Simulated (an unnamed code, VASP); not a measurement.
## Cross-check of Bi between VASP and the unnamed code

One calculation is typed for both programs; each brings its own data sets. How far apart do they land? The cell is taken from a series of runs on this material, whose earlier steps may have relaxed, scaled, displaced or heated it; both programs get it as it stands.

Calculated with the unnamed code; plane waves, with VASP 6.6.1 beside it; PBE.

## (1) Set-up

The cell holds 2 atoms: 2 Bi. Cell: a = 4.341 Å, b = 4.472 Å, c = 27.260 Å, α = 90.0°, β = 90.0°, γ = 119.0°. Vacuum lies along c.

Coordinates:

```
Bi
1.0
     4.34106    0.00000    0.00000
    -2.17053    3.90985    0.00000
     0.00000    0.00000   27.26000
Bi
2
Direct
  0.33511 0.67023 0.39786
  0.66489 0.32977 0.33582
```

## (2) VASP: zone-centre phonons, PBE, pair 1

Second derivatives magnify differences that forces hide, and they need a tight electronic threshold.

Lines of VASP's logs that name or quote its potential files are left out.

File INCAR:

```
SYSTEM = Bi
PREC = Accurate
ENCUT = 500
EDIFF = 1E-08
NELM = 120
ISMEAR = 0
SIGMA = 0.01
LREAL = .FALSE.
ALGO = Normal
GGA = PE
NBANDS = 21
LORBIT = 11
LWAVE = .FALSE.
LCHARG = .FALSE.
ISIF = 2
IBRION = 8
LASPH = .TRUE.
GGA_COMPAT = .FALSE.
EFERMI = MIDGAP
NELMDL = -8
KPAR = 2
```

File POSCAR:

```
Bi
1.0
    4.3410600945      0.0000000000      0.0000000000
   -2.1705300472      3.9098470540      0.0000000000
    0.0000000000      0.0000000000     27.2600000000
Bi
2
Direct
    0.3351131384      0.6702262768      0.3978598254
    0.6648868618      0.3297737234      0.3358158899
```

File KPOINTS:

```
Automatic mesh
0
Gamma
9 9 1
0 0 0
```

Potentials, in the order of the species: Bi_d (PBE family, release 64).

Command:

```console
$ mpirun -np 2 vasp_std
```

Numbers of over 12 decimals in the logs are rounded to 6 here.

Log:

```text
[banner, memory and clock lines left out]
running    2 mpi-ranks, on    1 nodes
 distrk:  each k-point on    1 cores,    2 groups
 distr:  one band on    1 cores,    1 groups

 POSCAR found type information on POSCAR Bi
 POSCAR found :  1 types and       2 ions
 LDA part: xc-table for (Slater+PW92), standard interpolation
 POSCAR, INCAR and KPOINTS ok, starting setup
 FFT: planning ... GRIDC
 FFT: planning ... GRID_SOFT
 FFT: planning ... GRID
 WAVECAR not read
 entering main loop
       N       E                     dE             d eps       ncg     rms          rms(c)
DAV:   1     0.204608755046E+03    0.20461E+03   -0.13155E+04  1522   0.100E+03
DAV:   2     0.876775133900E+01   -0.19584E+03   -0.19285E+03  1205   0.284E+02
DAV:   3    -0.699900358792E+01   -0.15767E+02   -0.15700E+02  1208   0.979E+01
DAV:   4    -0.756082676802E+01   -0.56182E+00   -0.56158E+00  1372   0.193E+01
DAV:   5    -0.758207017396E+01   -0.21243E-01   -0.21243E-01  1467   0.365E+00
DAV:   6    -0.758273040312E+01   -0.66023E-03   -0.66023E-03  1580   0.577E-01
DAV:   7    -0.758274899290E+01   -0.18590E-04   -0.18590E-04  1583   0.746E-02
DAV:   8    -0.758274960164E+01   -0.60875E-06   -0.60837E-06  1593   0.110E-02    0.144E+00
DAV:   9    -0.755536615128E+01    0.27383E-01   -0.15822E-02  1255   0.999E-01    0.891E-01
DAV:  10    -0.753286846661E+01    0.22498E-01   -0.48917E-02  1232   0.153E+00    0.145E-01
DAV:  11    -0.753223062831E+01    0.63784E-03   -0.43841E-03  1219   0.419E-01    0.358E-02
DAV:  12    -0.753193579412E+01    0.29483E-03   -0.32148E-04  1278   0.115E-01    0.244E-02
DAV:  13    -0.753189998071E+01    0.35813E-04   -0.22695E-04  1120   0.921E-02    0.118E-02
DAV:  14    -0.753199477871E+01   -0.94798E-04   -0.68003E-05  1193   0.362E-02    0.800E-03
[...]
DAV:  19    -0.753239074114E+01   -0.17032E-04   -0.10577E-06   991   0.224E-03    0.438E-04
DAV:  20    -0.753240568664E+01   -0.14945E-04   -0.51771E-07   945   0.198E-03    0.255E-04
DAV:  21    -0.753241127127E+01   -0.55846E-05   -0.20905E-07   910   0.191E-03    0.210E-04
DAV:  22    -0.753241226599E+01   -0.99471E-06   -0.11971E-08   996   0.988E-04    0.657E-05
DAV:  23    -0.753241310976E+01   -0.84378E-06   -0.19530E-08   935   0.292E-04    0.203E-05
DAV:  24    -0.753241321287E+01   -0.10311E-06    0.23367E-09  1012   0.150E-04    0.216E-05
DAV:  25    -0.753241326704E+01   -0.54170E-07    0.31722E-09   892   0.772E-05    0.780E-06
DAV:  26    -0.753241327458E+01   -0.75343E-08    0.38961E-09   810   0.470E-05
   1 F= -.75324133E+01 E0= -.75324133E+01  d E =0.000000E+00
 Linear response reoptimize wavefunctions to high precision
DAV:   1    -0.753241327942E+01   -0.48408E-08    0.39365E-09   854   0.259E-05
DAV:   2    -0.753241327939E+01    0.32742E-10    0.39735E-09   820   0.123E-05
DAV:   3    -0.753241327946E+01   -0.72760E-10    0.39849E-09   755   0.746E-06
 Linear response DOF=           3
 Linear response progress:
  Degree of freedom:   1/  3
       N       E                     dE             d eps       ncg     rms          rms(c)
RMM:   1    -0.325125776046E+00   -0.32513E+00    0.20656E-01  2297   0.842E+00
RMM:   2    -0.333520130711E+00   -0.83944E-02   -0.23102E-02  2936   0.116E+00    0.406E-02
RMM:   3    -0.333693076323E+00   -0.17295E-03   -0.18473E-03  3097   0.327E-01    0.253E-02
RMM:   4    -0.333566909618E+00    0.12617E-03   -0.14835E-04  3158   0.107E-01    0.586E-03
RMM:   5    -0.333591415101E+00   -0.24505E-04   -0.13304E-05  3124   0.311E-02    0.250E-03
RMM:   6    -0.333612358007E+00   -0.20943E-04   -0.11578E-06  3267   0.143E-02    0.897E-04
RMM:   7    -0.333617329171E+00   -0.49712E-05    0.44626E-07  3363   0.576E-03    0.538E-04
RMM:   8    -0.333619848998E+00   -0.25198E-05    0.64494E-07  3329   0.270E-03    0.188E-04
RMM:   9    -0.333617517819E+00    0.23312E-05    0.16497E-07  3335   0.803E-04    0.601E-05
RMM:  10    -0.333616866978E+00    0.65084E-06    0.84689E-09  3419   0.327E-04    0.219E-05
RMM:  11    -0.333617069491E+00   -0.20251E-06   -0.68503E-07  3341   0.156E-04    0.847E-06
RMM:  12    -0.333617090359E+00   -0.20868E-07   -0.58585E-08  3396   0.846E-05    0.376E-06
RMM:  13    -0.333617125749E+00   -0.35390E-07    0.25658E-08  3340   0.491E-05    0.161E-06
RMM:  14    -0.333617160598E+00   -0.34849E-07   -0.78393E-08  3313   0.298E-05    0.971E-07
RMM:  15    -0.333617178364E+00   -0.17766E-07   -0.18268E-09  3182   0.177E-05    0.493E-07
RMM:  16    -0.333617183378E+00   -0.50133E-08   -0.22292E-08  3005   0.102E-05    0.305E-07
 first order change of Fermi-energy  -0.74645E-03
 force on displaced ion       1 direction 1 :  -4.664   0.022   0.013
 Linear response progress:
  Degree of freedom:   2/  3
       N       E                     dE             d eps       ncg     rms          rms(c)
RMM:   1    -0.326011798316E+00   -0.32601E+00    0.18722E-01  1400   0.834E+00
RMM:   2    -0.334525588452E+00   -0.85138E-02   -0.23115E-02  1790   0.116E+00    0.413E-02
RMM:   3    -0.334700781292E+00   -0.17519E-03   -0.18198E-03  1909   0.326E-01    0.257E-02
RMM:   4    -0.334578291920E+00    0.12249E-03   -0.14835E-04  1959   0.106E-01    0.592E-03
RMM:   5    -0.334600817616E+00   -0.22526E-04   -0.16274E-05  1902   0.312E-02    0.249E-03
RMM:   6    -0.334619725086E+00   -0.18907E-04   -0.35713E-06  2005   0.145E-02    0.924E-04
RMM:   7    -0.334624566161E+00   -0.48411E-05   -0.11271E-06  2018   0.582E-03    0.551E-04
RMM:   8    -0.334626747047E+00   -0.21809E-05   -0.37278E-07  2006   0.262E-03    0.178E-04
RMM:   9    -0.334624515683E+00    0.22314E-05   -0.10069E-07  2028   0.790E-04    0.478E-05
RMM:  10    -0.334624192151E+00    0.32353E-06   -0.53205E-08  2036   0.322E-04    0.178E-05
RMM:  11    -0.334624283059E+00   -0.90908E-07   -0.21327E-09  2008   0.158E-04    0.739E-06
RMM:  12    -0.334624383666E+00   -0.10061E-06    0.18106E-08  2044   0.912E-05    0.390E-06
RMM:  13    -0.334624424465E+00   -0.40799E-07   -0.13750E-08  1822   0.534E-05    0.182E-06
RMM:  14    -0.334624438959E+00   -0.14495E-07   -0.26658E-09  2003   0.326E-05    0.116E-06
RMM:  15    -0.334624466379E+00   -0.27419E-07   -0.26091E-09  1964   0.197E-05    0.112E-06
RMM:  16    -0.334624457286E+00    0.90922E-08   -0.38948E-09  1805   0.111E-05    0.452E-07
 first order change of Fermi-energy   0.97524E+00
 force on displaced ion       1 direction 2 :  -0.000  -4.516  -0.203
 Linear response progress:
  Degree of freedom:   3/  3
       N       E                     dE             d eps       ncg     rms          rms(c)
RMM:   1    -0.360500546484E+00   -0.36050E+00    0.25604E-01  1402   0.856E+00
RMM:   2    -0.369377646673E+00   -0.88771E-02   -0.23323E-02  1789   0.117E+00    0.547E-02
RMM:   3    -0.369293512213E+00    0.84134E-04   -0.18815E-03  1898   0.344E-01    0.320E-02
RMM:   4    -0.369039329180E+00    0.25418E-03   -0.24777E-04  1926   0.132E-01    0.114E-02
RMM:   5    -0.369033191346E+00    0.61378E-05   -0.34375E-05  2048   0.439E-02    0.539E-03
RMM:   6    -0.369078436352E+00   -0.45245E-04   -0.49940E-06  1995   0.160E-02    0.166E-03
RMM:   7    -0.369096296705E+00   -0.17860E-04   -0.14023E-06  2047   0.720E-03    0.927E-04
RMM:   8    -0.369113535042E+00   -0.17238E-04    0.40175E-07  1719   0.420E-03    0.410E-04
RMM:   9    -0.369121269238E+00   -0.77342E-05    0.42701E-07  1951   0.246E-03    0.300E-04
RMM:  10    -0.369126471907E+00   -0.52027E-05    0.11701E-07  1820   0.147E-03    0.144E-04
RMM:  11    -0.369128354090E+00   -0.18822E-05    0.16743E-07  2034   0.905E-04    0.924E-05
RMM:  12    -0.369129708288E+00   -0.13542E-05   -0.25258E-07  1781   0.627E-04    0.476E-05
RMM:  13    -0.369130099798E+00   -0.39151E-06    0.49250E-08  2129   0.379E-04    0.327E-05
RMM:  14    -0.369130224710E+00   -0.12491E-06    0.13728E-08  1786   0.278E-04    0.231E-05
RMM:  15    -0.369130474556E+00   -0.24985E-06   -0.62084E-09  1868   0.139E-04    0.114E-05
RMM:  16    -0.369130645981E+00   -0.17142E-06    0.21032E-09  2045   0.105E-04    0.607E-06
RMM:  17    -0.369130658644E+00   -0.12664E-07    0.12814E-08  2037   0.554E-05    0.375E-06
RMM:  18    -0.369130645374E+00    0.13270E-07    0.97200E-09  2056   0.405E-05    0.178E-06
RMM:  19    -0.369130666701E+00   -0.21327E-07   -0.20311E-12  2093   0.206E-05    0.812E-07
RMM:  20    -0.369130669196E+00   -0.24947E-08    0.74773E-09  1998   0.112E-05    0.464E-07
 first order change of Fermi-energy   0.24293E+01
 force on displaced ion       1 direction 3 :  -0.000  -0.205  -7.145
 Linear response finished
```

Parts of OUTCAR (step 2):

```text
ion  position               nearest neighbor table
   1  0.335  0.670  0.398-   2 3.06   2 3.06   2 3.08
   2  0.665  0.330  0.336-   1 3.06   1 3.06   1 3.08

  LATTYP: Found a base centered orthorhombic cell.
 ALAT       =     4.3410600945
 B/A-ratio  =     1.8013328399
 C/A-ratio  =     6.2795721337

 Subroutine GETGRP returns: Found  4 space group operations
 (whereof  2 operations were pure point group operations)

The static configuration has the point symmetry C_1h.
 The point group associated with its full space group is C_2h.

 Found     25 irreducible k-points:

   k-points           NKPTS =     25   k-points in BZ     NKDIM =     25   number of bands    NBANDS=     21

   dimension x,y,z NGX =    32 NGY =   36 NGZ =  200
   dimension x,y,z NGXF=    64 NGYF=   72 NGZF=  400

   ENCUT  =  500.0 eV  36.75 Ry    6.06 a.u.   7.91  8.15 49.70*2*pi/ulx,y,z

   NELECT =      30.0000    total number of electrons

 k-points in reciprocal lattice and weights: Automatic mesh
   0.00000000  0.00000000  0.00000000       0.012
   0.11111111  0.00000000  0.00000000       0.049
   0.22222222  0.00000000  0.00000000       0.049
   0.33333333  0.00000000  0.00000000       0.049
   0.44444444  0.00000000  0.00000000       0.049
   0.00000000  0.11111111  0.00000000       0.025
   0.11111111  0.11111111  0.00000000       0.049
   0.22222222  0.11111111  0.00000000       0.049
   0.33333333  0.11111111  0.00000000       0.049
[...]
0.00000000  0.44444444  0.00000000       0.025
   0.11111111  0.44444444  0.00000000       0.025

 average (electrostatic) potential at core
       1-113.1947       2-113.1947

  Total       -0.2472357     -0.9729421     -0.0028992     -0.0000000     -0.0003183     -0.0000000
  in kB       -0.8561313     -3.3691174     -0.0100395     -0.0000000     -0.0011023     -0.0000000
  external PRESSURE =      -1.4117628 kB  Pullay stress =       0.0000000 kB

  energy-cutoff  :      500.00
  volume of cell :      462.68
      direct lattice vectors                 reciprocal lattice vectors
     4.341060095  0.000000000  0.000000000     0.230358479  0.127882240  0.000000000
    -2.170530047  3.909847054  0.000000000     0.000000000  0.255764480  0.000000000
     0.000000000  0.000000000 27.260000000     0.000000000  0.000000000  0.036683786

 POSITION                                       TOTAL-FORCE (eV/Angst)
 -----------------------------------------------------------------------------------
      0.00000      2.62048     10.84566        -0.000000     -0.000056      0.014465
      2.17053      1.28936      9.15434         0.000000      0.000056     -0.014465
 -----------------------------------------------------------------------------------
    total drift:                                0.000006     -0.000020      0.000164

 Eigenvectors and eigenvalues of the dynamical matrix
 ----------------------------------------------------

   1 f  =    4.092635 THz    25.714785 2PiTHz  136.515614 cm-1    16.925771 meV
             X         Y         Z           dx          dy          dz
      0.000000  2.620482 10.845659     0.000000    0.054371    0.705013
      2.170530  1.289365  9.154341    -0.000000   -0.054371   -0.705013

   2 f  =    3.302727 THz    20.751647 2PiTHz  110.167123 cm-1    13.658976 meV
             X         Y         Z           dx          dy          dz
      0.000000  2.620482 10.845659     0.707107    0.000000   -0.000000
      2.170530  1.289365  9.154341    -0.707107   -0.000000    0.000000

   3 f  =    3.244558 THz    20.386160 2PiTHz  108.226811 cm-1    13.418408 meV
             X         Y         Z           dx          dy          dz
      0.000000  2.620482 10.845659    -0.000000    0.705013   -0.054371
      2.170530  1.289365  9.154341     0.000000   -0.705013    0.054371

   4 f  =    0.000000 THz     0.000000 2PiTHz    0.000001 cm-1     0.000000 meV
             X         Y         Z           dx          dy          dz
      0.000000  2.620482 10.845659     0.025042    0.484137    0.514766
      2.170530  1.289365  9.154341     0.025042    0.484137    0.514766

   5 f/i=    0.000000 THz     0.000000 2PiTHz    0.000001 cm-1     0.000000 meV
             X         Y         Z           dx          dy          dz
      0.000000  2.620482 10.845659     0.705700    0.009750   -0.043500
      2.170530  1.289365  9.154341     0.705700    0.009750   -0.043500

   6 f/i=    0.000000 THz     0.000000 2PiTHz    0.000002 cm-1     0.000000 meV
             X         Y         Z           dx          dy          dz
      0.000000  2.620482 10.845659    -0.036881    0.515283   -0.482828
      2.170530  1.289365  9.154341    -0.036881    0.515283   -0.482828

 ELASTIC MODULI CONTR FROM IONIC RELAXATION (kBar)
 Direction    XX          YY          ZZ          XY          YZ          ZX
 --------------------------------------------------------------------------------
 XX         -24.9183    -12.0286    -34.8756     -0.0000    -18.2568     -0.0000
 YY         -12.0286    -25.0129    -36.8548     -0.0000     13.8440      0.0000
 ZZ         -34.8756    -36.8548    -69.6790     -0.0000     -1.9360     -0.0000
 XY          -0.0000     -0.0000     -0.0000     -8.9174      0.0000    -19.9391
 YZ         -18.2568     13.8440     -1.9360      0.0000    -40.1036     -0.0000
 ZX          -0.0000      0.0000     -0.0000    -19.9391     -0.0000    -44.5832
 --------------------------------------------------------------------------------
```

(Continued in part 2 of 2.)

[Lines on the potential files, build, host, timing and source positions are cut from VASP's logs without a mark.]

[Logs are printed without paths, hosts, clocks, repeated set-up lines and the standing remarks that a program may print on its own settings, such as how far it seeks lower states.]

[Hosts, paths, dates, database ids (printed as entryN), source tags and the programs' standing remarks are cut or masked in the printed files.]

[VASP runs that did not converge can be left out without a line of their own.]
